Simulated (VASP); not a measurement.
# InBiO4 (P2/c) in VASP: relaxation of cell and atoms with PBE

Aim: the relaxation of cell and atoms of InBiO4 with PBE.

Everything below comes from runs of VASP 6.6.1. Logs are shortened: lines on timing, memory, paths and dates and some standing lists are left out, and cuts for length are marked.

## (1) The structure

The structure is monoclinic, space group P2/c (No. 13). Conventional cell: a = 4.983 Å, b = 5.980 Å, c = 5.525 Å, α = 90.00°, β = 91.56°, γ = 90.00°. In (site symmetry 2) has 6 O at 2.17 to 2.23 Å as nearest neighbours. Bi (site symmetry 2) is surrounded by 6 O at 2.09 to 2.21 Å. O (site symmetry 1) has 1 Bi at 2.09 Å and 2 In at 2.17 to 2.23 Å as nearest neighbours. O (site symmetry 1) has 2 Bi at 2.17 to 2.21 Å and 1 In at 2.18 Å as nearest neighbours.

The cell was built by a generator and needn't be a form met in nature.

## (2) Relaxation of cell and atoms, PBE

The input, INCAR:

```
  PREC = Accurate
  ENCUT = 520
  EDIFF = 1E-6
  ISMEAR = 0
  SIGMA = 0.1
  LREAL = F
  LASPH = T
  NELM = 120
  ALGO = Normal
  ISIF = 3
  LWAVE = F
  LCHARG = F
  GGA = PE
  IBRION = 2
  NSW = 90
  EDIFFG = -0.01
  KPAR = 4
```

The input, KPOINTS:

```
regular mesh
0
Gamma
  6 6 6
```

The input, POSCAR:

```
InBiO4
1.0
    4.9830325100      0.0000000000      0.0000000000
    0.0000000000      5.9800000000      0.0000000000
   -0.1499496500      0.0000000000      5.5224943700
In Bi O
2 2 8
Direct
    0.5000000000      0.6692307700      0.2500000000
    0.5000000000      0.3307692300      0.7500000000
    0.0000000000      0.8284280900      0.7500000000
    0.0000000000      0.1715719100      0.2500000000
    0.2691807700      0.6065217400      0.9179060800
    0.7308192300      0.6065217400      0.5820939200
    0.2269135800      0.8976588600      0.4285414500
    0.7730864200      0.8976588600      0.0714585500
    0.7308192300      0.3934782600      0.0820939200
    0.2691807700      0.3934782600      0.4179060800
    0.7730864200      0.1023411400      0.5714585500
    0.2269135800      0.1023411400      0.9285414500
```

Potentials or basis: VASP PAW PBE potentials, release 64 (In_d, Bi_d, O).

The run is started by

```
$ cat potpaw_PBE.64/In_d/POTCAR potpaw_PBE.64/Bi_d/POTCAR potpaw_PBE.64/O/POTCAR > POTCAR
$ mpirun -np 4 vasp_std > vasp.out
```

OUTCAR:

```text
PREC = Accurate
   ENCUT = 520
   EDIFF = 1E-6
   ISMEAR = 0
   LREAL = F
   LASPH = T
   NELM = 120
   ISIF = 3
   GGA = PE
   IBRION = 2
   NSW = 90
   EDIFFG = -0.01

 ion  position               nearest neighbor table
   1  0.500  0.669  0.250-   5 2.17   6 2.17   7 2.18   8 2.18   9 2.23  10 2.23   2 3.42   2 3.42
                             3 3.79   3 3.79   4 3.88   4 3.88   3 3.89   3 3.89   4 3.90   4 3.90
   2  0.500  0.331  0.750-   9 2.17  10 2.17  11 2.18  12 2.18   5 2.23   6 2.23   1 3.42   1 3.42
                             4 3.79   4 3.79   3 3.88   3 3.88   4 3.89   4 3.89   3 3.90   3 3.90
   3  0.000  0.828  0.750-   5 2.09   6 2.09   7 2.17   8 2.17  11 2.21  12 2.21   4 3.44   4 3.44
                             1 3.79   1 3.79   2 3.88   2 3.88   1 3.89   1 3.89   2 3.90   2 3.90
   4  0.000  0.172  0.250-   9 2.09  10 2.09  11 2.17  12 2.17   7 2.21   8 2.21   3 3.44   3 3.44
                             2 3.79   2 3.79   1 3.88   1 3.88   2 3.89   2 3.89   1 3.90   1 3.90
   5  0.269  0.607  0.918-   3 2.09   1 2.17   2 2.23
   6  0.731  0.607  0.582-   3 2.09   1 2.17   2 2.23
   7  0.227  0.898  0.429-   3 2.17   1 2.18   4 2.21
   8  0.773  0.898  0.071-   3 2.17   1 2.18   4 2.21
   9  0.731  0.393  0.082-   4 2.09   2 2.17   1 2.23
  10  0.269  0.393  0.418-   4 2.09   2 2.17   1 2.23
  11  0.773  0.102  0.571-   4 2.17   2 2.18   3 2.21
  12  0.227  0.102  0.929-   4 2.17   2 2.18   3 2.21

  LATTYP: Found a simple monoclinic cell.
 ALAT       =     4.9830325100
 B/A-ratio  =     1.2000724434
 C/A-ratio  =     1.1086682135
 COS(beta)  =    -0.0271425183

  Lattice vectors:

 A1 = (   4.9830325100,   0.0000000000,   0.0000000000)
 A2 = (   0.0000000000,   5.9800000000,   0.0000000000)
 A3 = (  -0.1499496500,   0.0000000000,   5.5224943700)

Analysis of symmetry for initial positions (statically):
=====================================================================
 Subroutine PRICEL returns:
 Original cell was already a primitive cell.

 Routine SETGRP: Setting up the symmetry group for a
 simple monoclinic supercell.

 Subroutine GETGRP returns: Found  4 space group operations
 (whereof  2 operations were pure point group operations)
 out of a pool of  4 trial point group operations.

The static configuration has the point symmetry S_2 .
 The point group associated with its full space group is C_2h.

Analysis of symmetry for dynamics (positions and initial velocities):
=====================================================================
 Subroutine PRICEL returns:
 Original cell was already a primitive cell.

 Routine SETGRP: Setting up the symmetry group for a
 simple monoclinic supercell.

 Subroutine GETGRP returns: Found  4 space group operations
 (whereof  2 operations were pure point group operations)
 out of a pool of  4 trial point group operations.

The dynamic configuration has the point symmetry S_2 .
 The point group associated with its full space group is C_2h.

 Subroutine INISYM returns: Found  4 space group operations
 (whereof  2 operations are pure point group operations),
 and found     1 'primitive' translations

----------------------------------------------------------------------------------------

                                     Primitive cell

  volume of cell :     164.5622

  direct lattice vectors                    reciprocal lattice vectors
     4.983032510  0.000000000  0.000000000     0.200681011  0.000000000  0.005448996
     0.000000000  5.980000000  0.000000000     0.000000000  0.167224080  0.000000000
    -0.149949650  0.000000000  5.522494370     0.000000000  0.000000000  0.181077595

  length of vectors
     4.983032510  5.980000000  5.524529751     0.200754974  0.167224080  0.181077595

  position of ions in fractional coordinates (direct lattice)
     0.500000000  0.669230770  0.250000000
     0.500000000  0.330769230  0.750000000
     1.000000000  0.828428090  0.750000000
     1.000000000  0.171571910  0.250000000
     0.269180770  0.606521740  0.917906080
     0.730819230  0.606521740  0.582093920
     0.226913580  0.897658860  0.428541450
     0.773086420  0.897658860  0.071458550
     0.730819230  0.393478260  0.082093920
     0.269180770  0.393478260  0.417906080
     0.773086420  0.102341140  0.571458550
[... 40 lines left out ...]

 Found     80 irreducible k-points:

 Following reciprocal coordinates:
            Coordinates               Weight
  0.000000  0.000000  0.000000      1.000000
  0.166667  0.000000  0.000000      2.000000
  0.333333  0.000000  0.000000      2.000000
  0.500000  0.000000  0.000000      1.000000
  0.000000  0.166667  0.000000      2.000000
  0.166667  0.166667  0.000000      4.000000
[... 16 lines left out ...]
  0.000000  0.166667  0.166667      4.000000
  0.166667  0.166667  0.166667      4.000000
 [... further k-points ...]
   k-points           NKPTS =     80   k-points in BZ     NKDIM =     80   number of bands    NBANDS=     62
   number of dos      NEDOS =    301   number of ions     NIONS =     12
   total plane-waves  NPLWV =  80640
   dimension x,y,z NGX =    40 NGY =   48 NGZ =   42
   dimension x,y,z NGXF=    80 NGYF=   96 NGZF=   84
   ions per type =               2   2   8
   NGX,Y,Z   is equivalent  to a cutoff of  13.34, 13.34, 12.64 a.u.
   NGXF,Y,Z  is equivalent  to a cutoff of  26.69, 26.69, 25.28 a.u.
 SYSTEM =  unknown system
   PREC   = accura    normal or accurate (medium, high low for compatibility)
   ISTART =      0    job   : 0-new  1-cont  2-samecut
   ICHARG =      2    charge: 1-file 2-atom 10-const
   ISPIN  =      1    spin polarized calculation?
   LNONCOLLINEAR =      F non collinear calculations
   LSORBIT =      F    spin-orbit coupling
   LASPH  =      T    aspherical Exc in radial PAW
   ENCUT  =  520.0 eV  38.22 Ry    6.18 a.u.   9.27 11.12 10.27*2*pi/ulx,y,z
   NELM   =    120;   NELMIN=  2; NELMDL= -5     # of ELM steps
   EDIFF  = 0.1E-05   stopping-criterion for ELM
   LREAL  =      F    real-space projection
   EDIFFG = -.1E-01   stopping-criterion for IOM
   NSW    =     90    number of steps for IOM
   IBRION =      2    ionic relax: 0-MD 1-quasi-New 2-CG
   NFREE  =      1    steps in history (QN), initial steepest desc. (CG)
   ISIF   =      3    stress and relaxation
   ISYM   =      2    0-nonsym 1-usesym 2-fastsym
   POTIM  = 0.5000    time-step for ionic-motion
   TEBEG  =    0.0;   TEEND  =   0.0 temperature during run
   PSTRESS=    0.0 pullay stress
   NELECT =     104.0000    total number of electrons
   NUPDOWN=      -1.0000    fix difference up-down
   EMIN   =  10.00;   EMAX   =-10.00  energy-range for DOS
   EFERMI =   0.00;   METHOD = LEGACY
   ISMEAR =     0;   SIGMA  =   0.10  broadening in eV -4-tet -1-fermi 0-gaus
   EFERMI_NEDOS =   21; number of points for ismear=-14 and -15
   IALGO  =     38    algorithm
   IMIX   =      4    mixing-type and parameters
     AMIX     =   0.40;   BMIX     =  1.00
     AMIX_MAG =   1.60;   BMIX_MAG =  1.00
  volume/ion in A,a.u.               =      13.71        92.54
  Fermi-wavevector in a.u.,A,eV,Ry     =   1.404891  2.654859 26.854063  1.973718
  Thomas-Fermi vector in A             =   2.527407
   LORBIT       =      0    0 simple, 1 ext, 2 COOP (PROOUT), +10 PAW based schemes
   GGA     = PE    functional components
   LHFCALC =     F    Hartree Fock is set to
   AEXX    =    0.0000 exact exchange contribution
   IVDW    =     0    specifies the selected vdW correction
   LEPSILON=     F    determine dielectric tensor
   LRPA    =     F    only Hartree local field effects (RPA)
 conjugate gradient relaxation of ions
 non-spin polarized calculation
 Gauss-broadening in eV      SIGMA  =   0.10
  energy-cutoff  :      520.00
  volume of cell :      164.56
 maximum number of plane-waves:      4456
 NGX is ok and might be reduce to    40
   NGX = 19   NGY = 23   NGZ = 21

--------------------------------------- Ionic step        1  -------------------------------------------

 number of electron     104.0000012 magnetization

 Free energy of the ion-electron system (eV)
  ---------------------------------------------------
  ext. energy  EPLUGINS =         0.00000000
  ---------------------------------------------------
  free energy    TOTEN  =       -65.90708097 eV

  energy without entropy =      -65.90484754  energy(sigma->0) =      -65.90596425

------------------------ aborting loop because EDIFF is reached ----------------------------------------

  FORCE on cell =-STRESS in cart. coord.  units (eV):
  Direction    XX          YY          ZZ          XY          YZ          ZX
  --------------------------------------------------------------------------------------
  -------------------------------------------------------------------------------------
  Total        0.2877190      0.2572974     -0.7294790      0.0000000      0.0000000     -0.2273566
  in kB        2.8012310      2.5050468     -7.1022045      0.0000000      0.0000000     -2.2135426
  external PRESSURE =      -0.5986422 kB  Pullay stress =       0.0000000 kB
[... 119 lines left out ...]
  FREE ENERGIE OF THE ION-ELECTRON SYSTEM (eV)
  ---------------------------------------------------
  free  energy   TOTEN  =       -65.9123691449 eV

  energy  without entropy=      -65.9104348621  energy(sigma->0) =      -65.91140200

[... ionic steps 4 to 13 ...]

--------------------------------------- Ionic step       14  -------------------------------------------

 number of electron     103.9999998 magnetization

------------------------ aborting loop because EDIFF is reached ----------------------------------------
[... 87 lines left out ...]
--------------------------------------- Ionic step       16  -------------------------------------------

 number of electron     103.9999998 magnetization

 Free energy of the ion-electron system (eV)
  ---------------------------------------------------
  ext. energy  EPLUGINS =         0.00000000
  ---------------------------------------------------
  free energy    TOTEN  =       -65.91688606 eV

  energy without entropy =      -65.91498807  energy(sigma->0) =      -65.91593706

 E-fermi :   4.5886     XC(G=0): -10.6903

 val. band max:        4.4667744168   @ k =   0.0000   0.5000   0.1667
 cond. band min:       4.7226365958   @ k =   0.0000   0.1667   0.0000
 fundamental gap:      0.2558621790
 Fermi energy:         4.5885991741

 k-point     1 :       0.0000    0.0000    0.0000
  band No.  band energies     occupation
      1     -17.6715      2.00000
      2     -17.6285      2.00000
      3     -17.5699      2.00000
      4     -17.4356      2.00000
      5     -17.2986      2.00000
      6     -17.2386      2.00000
[... 1549 lines left out ...]
     61      13.2165      0.00000
     62      13.6252      0.00000

 [... further k-points ...]

------------------------ aborting loop because EDIFF is reached ----------------------------------------

  FORCE on cell =-STRESS in cart. coord.  units (eV):
  Direction    XX          YY          ZZ          XY          YZ          ZX
  --------------------------------------------------------------------------------------
  -------------------------------------------------------------------------------------
  Total       -0.0061767     -0.0147272     -0.0013521      0.0000000      0.0000000     -0.0060673
  in kB       -0.0603211     -0.1438245     -0.0132041      0.0000000      0.0000000     -0.0592522
  external PRESSURE =      -0.0724499 kB  Pullay stress =       0.0000000 kB
[... 27 lines left out ...]
  FREE ENERGIE OF THE ION-ELECTRON SYSTEM (eV)
  ---------------------------------------------------
  free  energy   TOTEN  =       -65.9168860573 eV

  energy  without entropy=      -65.9149880727  energy(sigma->0) =      -65.91593706

 reached required accuracy - stopping structural energy minimisation
```

Run time: 14 min. Hardware: 4 MPI ranks of Intel Xeon 6975P-C (Granite Rapids), shared host; peak memory 0.73 GiB.

What came out:

| Property | Result |
| --- | --- |
| Free energy | -65.9169 eV |
| Relaxed volume | 13.67 Å³/atom |
| Relaxed cell | a = 5.008 Å, b = 5.979 Å, c = 5.481 Å, α = 90.00°, β = 91.70°, γ = 90.00° |
| Space group after relaxing (to 0.05 Å) | P2/c (No. 13) |
| Energy gained by relaxing | 0.8 meV/atom |
| Ionic steps | 16 |
| Pressure after relaxing | 0.0 GPa |
| Largest force after relaxing | 0.004 eV/Å |
| Band gap on the k mesh | none (metal or under the smearing width) |

Forces on the atoms (eV/Å):
```
In   0.000  0.003  0.000
In   0.000 -0.003  0.000
Bi   0.000 -0.003  0.000
Bi   0.000  0.003  0.000
O   -0.002  0.001 -0.004
O    0.002  0.001  0.004
O   -0.002  0.002 -0.003
O    0.002  0.002  0.003
O    0.002 -0.001  0.004
O   -0.002 -0.001 -0.004
O    0.002 -0.002  0.003
O   -0.002 -0.002 -0.003
```

Step by step:
| step | energy change (eV) | largest force (eV/Å) | pressure (GPa) | volume (Å³) |
| --- | --- | --- | --- | --- |
| 1 | 0.0000 | 0.0696 | -0.06 | 164.56 |
| 2 | -0.0037 | 0.0625 | 0.04 | 164.44 |
| 3 | -0.0053 | 0.0596 | 0.18 | 164.28 |
| 4 | -0.0065 | 0.0821 | -0.18 | 164.65 |
| 5 | -0.0066 | 0.0681 | -0.14 | 164.61 |
| 6 | -0.0078 | 0.0336 | -0.11 | 164.47 |
| 7 | -0.0083 | 0.0708 | -0.07 | 164.32 |
| 8 | -0.0092 | 0.0240 | 0.10 | 164.03 |
| 9 | -0.0092 | 0.0344 | 0.15 | 163.94 |
| 10 | -0.0095 | 0.0240 | -0.08 | 164.16 |
| 11 | -0.0095 | 0.0210 | -0.03 | 164.10 |
| 12 | -0.0097 | 0.0121 | -0.01 | 164.08 |
| 13 | -0.0097 | 0.0159 | 0.00 | 164.05 |
| 14 | -0.0098 | 0.0193 | 0.02 | 164.04 |
| 15 | -0.0098 | 0.0184 | 0.02 | 164.04 |
| 16 | -0.0098 | 0.0044 | -0.01 | 164.06 |

Final structure:
```cif
data_structure
_symmetry_space_group_name_H-M 'P 1'
_symmetry_Int_Tables_number 1
_cell_length_a 5.0084
_cell_length_b 5.9785
_cell_length_c 5.4814
_cell_angle_alpha 90.000
_cell_angle_beta 91.696
_cell_angle_gamma 90.000
_cell_volume 164.06
loop_
_atom_site_label
_atom_site_type_symbol
_atom_site_fract_x
_atom_site_fract_y
_atom_site_fract_z
_atom_site_occupancy
In1 In 0.50000 0.67146 0.25000 1
In2 In 0.50000 0.32854 0.75000 1
Bi1 Bi 0.00000 0.82609 0.75000 1
Bi2 Bi 0.00000 0.17391 0.25000 1
O1 O 0.26616 0.60266 0.91960 1
O2 O 0.73384 0.60266 0.58040 1
O3 O 0.22925 0.90088 0.43061 1
O4 O 0.77075 0.90088 0.06939 1
O5 O 0.73384 0.39734 0.08040 1
O6 O 0.26616 0.39734 0.41960 1
O7 O 0.77075 0.09912 0.56939 1
O8 O 0.22925 0.09912 0.93061 1
```

Levels at points of the mesh, in eV from the Fermi level:
```csv
k point,band 50,band 51,band 52,band 53,band 54,band 55
"(0.00, 0.00, 0.00)",-0.39,-0.33,-0.33,-0.13,2.59,5.45
"(0.50, 0.00, 0.00)",-0.37,-0.28,-0.17,1.45,2.03,4.08
"(0.00, 0.50, 0.00)",-0.69,-0.41,-0.13,1.50,1.92,5.05
"(0.50, 0.50, 0.00)",-0.53,-0.44,-0.26,1.68,2.71,4.96
"(0.00, 0.00, 0.50)",-0.39,-0.27,-0.27,1.79,1.79,5.29
"(0.50, 0.00, 0.50)",-0.39,-0.30,-0.30,1.78,1.78,4.80
"(0.00, 0.50, 0.50)",-0.54,-0.32,-0.32,2.12,2.12,5.26
"(0.50, 0.50, 0.50)",-0.56,-0.36,-0.36,2.13,2.13,5.22
```

Caveat: spin-orbit coupling is left out, which moves the levels of the heavy elements.
